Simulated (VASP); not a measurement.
Computed with modified Becke-Johnson potential (mBJ), VASP's PBE PAW potentials (set 64) (plane waves; VASP 6.6.1).

Input for VASP

File POSCAR:
```
Al2Ga2N4
1
    3.1725155735    -5.4934828191     0.0000000000
    1.5856184840     2.7463725979     0.0000000000
    0.0000000000     0.0000000000     5.1361386454
Ga N Al
2 4 2
Direct
  0.3356315141   0.3356315141   0.5019086705
  0.1643674859   0.6643684859   0.0019086705
  0.3417267248   0.3417267248   0.8853342647
  0.1582722752   0.6582732752   0.3853342647
  0.8243252847   0.3243242847   0.8752328622
  0.6756747153   0.6756757153   0.3752328622
  0.8308624728   0.3308614728   0.5015242026
  0.6691375272   0.6691385272   0.0015242026
```

**INCAR**
```
LCHARG = .FALSE.
LREAL = .FALSE.   # projection in real space or not
SIGMA = 0.05   # width (eV)
METAGGA = MBJ
ISIF = 0
ISMEAR = 0   # Gaussian
LMIXTAU = .TRUE.
NELM = 200   # most electronic steps
ENCUT = 500   # plane-wave cut-off (eV)
SYSTEM = Al2Ga2N4
PREC = Accurate
LWAVE = .FALSE.
EDIFF = 1E-6   # SCF stop (eV)
ALGO = Normal   # blocked Davidson
LMAXMIX = 4
LASPH = .TRUE.
```

KPOINTS:
```
Automatic mesh
0
Gamma
4 6 4
0 0 0
```

POTCAR, in this order: Ga_d N Al (PBE.64 set). Program: vasp_std. Read from the step before: WAVECAR.

The resulting files:

File OUTCAR:
```
 ion  position               nearest neighbor table
   1  0.336  0.336  0.502-   4 1.96   4 1.96   3 1.97   6 1.98
   2  0.164  0.664  0.002-   3 1.96   3 1.96   4 1.97   5 1.98
   3  0.342  0.342  0.885-   8 1.90   2 1.96   2 1.96   1 1.97
   4  0.158  0.658  0.385-   7 1.90   1 1.96   1 1.96   2 1.97
   5  0.824  0.324  0.875-   8 1.91   8 1.91   7 1.92   2 1.98
   6  0.676  0.676  0.375-   7 1.91   7 1.91   8 1.92   1 1.98
   7  0.831  0.331  0.502-   4 1.90   6 1.91   6 1.91   5 1.92   8 3.15   8 3.15   8 3.15   8 3.15
  LATTYP: Found a simple orthorhombic cell.
 ALAT       =     3.1712376800
 B/A-ratio  =     1.6196006618
 C/A-ratio  =     1.7325160185
 Subroutine PRICEL returns:
 Original cell was already a primitive cell.
 Subroutine GETGRP returns: Found  4 space group operations
The static configuration has the point symmetry C_1h.
 The point group associated with its full space group is C_2v.
The dynamic configuration has the point symmetry C_1h.
 Subroutine INISYM returns: Found  4 space group operations
 Subroutine IBZKPT returns following result:
 Found     42 irreducible k-points:

 Following reciprocal coordinates:
            Coordinates               Weight
  0.000000  0.000000  0.000000      1.000000
...
```

OSZICAR:
```
       N       E                     dE             d eps       ncg     rms          rms(c)
DAV:   1     0.252505919955E+03    0.25251E+03   -0.91197E+00  4138   0.385E+01    0.252E+00
DAV:   2     0.251599782163E+03   -0.90614E+00   -0.73205E+00  3284   0.355E+01    0.474E+00
DAV:   3     0.250728776673E+03   -0.87101E+00   -0.12263E+00  3607   0.736E+00    0.575E+00
DAV:   4     0.251133623482E+03    0.40485E+00   -0.51122E-02  3622   0.178E+00    0.534E+00
DAV:   5     0.255741409726E+03    0.46078E+01   -0.14065E+00  2968   0.708E+00    0.197E+00
DAV:   6     0.256138378478E+03    0.39697E+00   -0.19846E-01  2913   0.340E+00    0.198E+00
DAV:   7     0.256420252617E+03    0.28187E+00   -0.29729E-02  2842   0.134E+00    0.173E+00
DAV:   8     0.256985384062E+03    0.56513E+00   -0.24370E-02  3158   0.897E-01    0.122E+00
DAV:   9     0.257437290886E+03    0.45191E+00   -0.97695E-03  3250   0.589E-01    0.746E-01
DAV:  10     0.257599124111E+03    0.16183E+00   -0.10174E-02  3080   0.601E-01    0.483E-01
DAV:  11     0.257713648473E+03    0.11452E+00   -0.24359E-03  3396   0.401E-01    0.308E-01
DAV:  12     0.257924963592E+03    0.21132E+00   -0.38058E-03  3422   0.414E-01    0.506E-02
DAV:  13     0.257902391000E+03   -0.22573E-01   -0.55020E-04  2956   0.169E-01    0.642E-02
DAV:  14     0.257943252194E+03    0.40861E-01   -0.33133E-04  3177   0.146E-01    0.314E-02
DAV:  15     0.257924377815E+03   -0.18874E-01   -0.49035E-05  3182   0.501E-02    0.135E-02
DAV:  16     0.257925747946E+03    0.13701E-02   -0.85992E-05  3148   0.705E-02    0.950E-03
DAV:  17     0.257917627276E+03   -0.81207E-02   -0.10355E-05  3374   0.240E-02    0.849E-03
DAV:  18     0.257920226440E+03    0.25992E-02   -0.21272E-06  2563   0.115E-02    0.816E-03
DAV:  19     0.257915101152E+03   -0.51253E-02   -0.61618E-06  2512   0.182E-02    0.373E-03
DAV:  20     0.257917402760E+03    0.23016E-02   -0.19508E-06  2219   0.908E-03    0.133E-03
DAV:  21     0.257917361309E+03   -0.41451E-04   -0.44183E-07  1498   0.541E-03    0.136E-03
DAV:  22     0.257917857859E+03    0.49655E-03   -0.12279E-07  1456   0.300E-03    0.145E-03
DAV:  23     0.257917701112E+03   -0.15675E-03   -0.69673E-08  1435   0.204E-03    0.777E-04
DAV:  24     0.257917760198E+03    0.59086E-04   -0.30318E-08  1428   0.150E-03    0.812E-04
DAV:  25     0.257917798689E+03    0.38491E-04   -0.11789E-08  1428   0.873E-04    0.776E-04
DAV:  26     0.257917818010E+03    0.19321E-04   -0.49101E-09  1428   0.579E-04    0.792E-04
DAV:  27     0.257917841524E+03    0.23514E-04   -0.48130E-09  1428   0.617E-04    0.676E-04
DAV:  28     0.257917669555E+03   -0.17197E-03   -0.13847E-08  1428   0.716E-04    0.143E-04
DAV:  29     0.257917618594E+03   -0.50961E-04   -0.31292E-09  1428   0.472E-04    0.229E-04
DAV:  30     0.257917626613E+03    0.80194E-05   -0.90786E-10  1428   0.324E-04    0.181E-04
DAV:  31     0.257917621881E+03   -0.47323E-05   -0.41709E-10  1414   0.157E-04    0.163E-04
DAV:  32     0.257917595810E+03   -0.26071E-04   -0.67672E-10  1407   0.223E-04    0.117E-04
DAV:  33     0.257917592594E+03   -0.32159E-05   -0.40667E-10  1393   0.161E-04    0.947E-05
DAV:  34     0.257917588450E+03   -0.41438E-05   -0.12454E-10  1407   0.819E-05    0.900E-05
DAV:  35     0.257917592402E+03    0.39519E-05   -0.68875E-11  1407   0.777E-05    0.817E-05
DAV:  36     0.257917595757E+03    0.33545E-05   -0.44676E-11  1407   0.518E-05    0.759E-05
DAV:  37     0.257917602799E+03    0.70423E-05   -0.25301E-11  1393   0.441E-05    0.680E-05
DAV:  38     0.257917610381E+03    0.75824E-05   -0.20559E-11  1386   0.309E-05    0.627E-05
DAV:  39     0.257917614238E+03    0.38565E-05   -0.12425E-11  1386   0.221E-05    0.618E-05
DAV:  40     0.257917617140E+03    0.29024E-05   -0.87480E-12  1386   0.194E-05    0.611E-05
DAV:  41     0.257917620019E+03    0.28788E-05   -0.22898E-12  1386   0.153E-05    0.609E-05
DAV:  42     0.257917619607E+03   -0.41225E-06   -0.49779E-12  1386   0.134E-05
   1 F= 0.25791762E+03 E0= 0.25791762E+03  d E =-.318828E-12
```

**OUTCAR**
```
------------------------ aborting loop because EDIFF is reached ----------------------------------------
  volume of cell :       89.49
      direct lattice vectors                 reciprocal lattice vectors
     3.172515574 -5.493482819  0.000000000     0.157624823 -0.091004707  0.000000000
     1.585618484  2.746372598  0.000000000     0.315291981  0.182082798  0.000000000
     0.000000000  0.000000000  5.136138645     0.000000000  0.000000000  0.194698794
 POSITION                                       TOTAL-FORCE (eV/Angst)
 -----------------------------------------------------------------------------------
      1.59698     -0.92202      2.57787        -0.472180      0.272613      0.367328
      1.57489      0.92165      0.00980         0.472180     -0.272613      0.367328
      1.62598     -0.93876      4.54720         0.581339     -0.335637      0.148913
      1.54589      0.93840      1.97913        -0.581339      0.335637      0.148913
      3.12944     -3.63770      4.49532        -0.526699      0.304090     -0.330683
      3.21495     -1.85615      1.92725         0.526699     -0.304090     -0.330683
      3.16054     -3.65566      2.57590         0.345988     -0.199756     -0.185557
      3.18385     -1.83819      0.00783        -0.345988      0.199756     -0.185557
 -----------------------------------------------------------------------------------
    total drift:                               -0.000357      0.002655      1.024440
  FREE ENERGIE OF THE ION-ELECTRON SYSTEM (eV)
  ---------------------------------------------------
  free  energy   TOTEN  =       257.9176196068 eV

  energy  without entropy=      257.9176196068  energy(sigma->0) =      257.91761961

     CMBJ =    1.0000

     CMBJA=   -0.0120

     CMBJB=    1.0230

     CMBJE=    0.5000

    CMBJ =    1.3131
```
(Selected blocks of OUTCAR.)

File OUTCAR:
```
 val. band max:        5.7819525856   @ k =   0.0000   0.0000   0.0000

 cond. band min:       9.6169430919   @ k =   0.0000   0.0000   0.0000


 Fermi energy:         6.0091181713

 k-point     1 :       0.0000    0.0000    0.0000
  band No.  band energies     occupation
      1     -10.1324      2.00000
      2      -9.1483      2.00000
      3      -8.9858      2.00000
      4      -8.4682      2.00000
      5      -7.2159      2.00000
      6      -7.1977      2.00000
      7      -7.1139      2.00000
      8      -6.9527      2.00000
      9      -6.9458      2.00000
     10      -6.9268      2.00000
     11      -6.8392      2.00000
     12      -6.7222      2.00000
     13      -6.5205      2.00000
     14      -5.9491      2.00000
     15      -0.2739      2.00000
     16       0.3903      2.00000
     17       1.3620      2.00000
     18       2.2636      2.00000
     19       3.4222      2.00000
     20       3.9003      2.00000
     21       4.6987      2.00000
     22       4.8519      2.00000
     23       4.8707      2.00000
     24       5.5832      2.00000
     25       5.6297      2.00000
     26       5.7820      2.00000
     27       9.6169      0.00000
     28      11.9970      0.00000
     29      12.6861      0.00000
     30      12.8230      0.00000
     31      13.8225      0.00000

 k-point     2 :       0.2500    0.0000    0.0000
  band No.  band energies     occupation
      1      -9.9871      2.00000
      2      -9.2624      2.00000
      3      -8.9929      2.00000
      4      -8.4858      2.00000
      5      -7.2158      2.00000
      6      -7.1981      2.00000
      7      -7.1139      2.00000
      8      -6.9668      2.00000
      9      -6.9457      2.00000
     10      -6.9271      2.00000
     11      -6.8727      2.00000
     12      -6.8392      2.00000
     13      -6.5126      2.00000
     14      -5.9255      2.00000
     15      -0.0321      2.00000
     16       0.8288      2.00000
     17       1.5349      2.00000
...
```

mBJ is a potential without an energy functional, so only the levels count.

The cell's shape comes from a PBE relaxation.
